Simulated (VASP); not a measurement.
OSZICAR of a VASP run on Mg$_{2}$Ge (antifluorite):

**OSZICAR**
```
       N       E                     dE             d eps       ncg     rms          rms(c)
DAV:   1     0.829062291204E+02    0.82906E+02   -0.92490E+03   530   0.231E+03
DAV:   2     0.206919521866E+01   -0.80837E+02   -0.78609E+02   530   0.432E+02
DAV:   3    -0.778622362850E+01   -0.98554E+01   -0.97378E+01   640   0.101E+02
DAV:   4    -0.808414613286E+01   -0.29792E+00   -0.29775E+00   585   0.185E+01
DAV:   5    -0.809079761869E+01   -0.66515E-02   -0.66512E-02   684   0.296E+00    0.327E+00
DAV:   6    -0.771240444166E+01    0.37839E+00   -0.55608E-01   630   0.423E+00    0.174E+00
DAV:   7    -0.764018537769E+01    0.72219E-01   -0.28912E-01   635   0.384E+00    0.564E-01
DAV:   8    -0.764338788740E+01   -0.32025E-02   -0.19483E-02   630   0.240E+00    0.132E-01
DAV:   9    -0.764349439180E+01   -0.10650E-03   -0.15075E-03   655   0.725E-01    0.281E-02
DAV:  10    -0.764355637938E+01   -0.61988E-04   -0.10144E-04   590   0.889E-02    0.130E-02
DAV:  11    -0.764357662741E+01   -0.20248E-04   -0.40679E-05   545   0.594E-02    0.367E-03
DAV:  12    -0.764357706512E+01   -0.43771E-06   -0.24483E-06   665   0.185E-02    0.163E-03
DAV:  13    -0.764357675430E+01    0.31082E-06   -0.63266E-07   555   0.564E-03    0.520E-04
DAV:  14    -0.764357666705E+01    0.87257E-07   -0.31934E-08   400   0.188E-03
   1 F= -.76435767E+01 E0= -.76435767E+01  d E =0.000000E+00
```

Q: Which electronic solver shows in the log?

A: It is blocked Davidson (ALGO = Normal, or the opening steps of other solvers). The INCAR had ALGO = Normal.

Q: Can the final energy be trusted as converged?

A: Self-consistency was reached. It stopped with EDIFF = 1E-7, NELM = 100 (RPBE GGA, plane waves, VASP's PBE PAW potentials (set 64)).

The compound is Mg2Ge in the antifluorite structure. It was relaxed first.
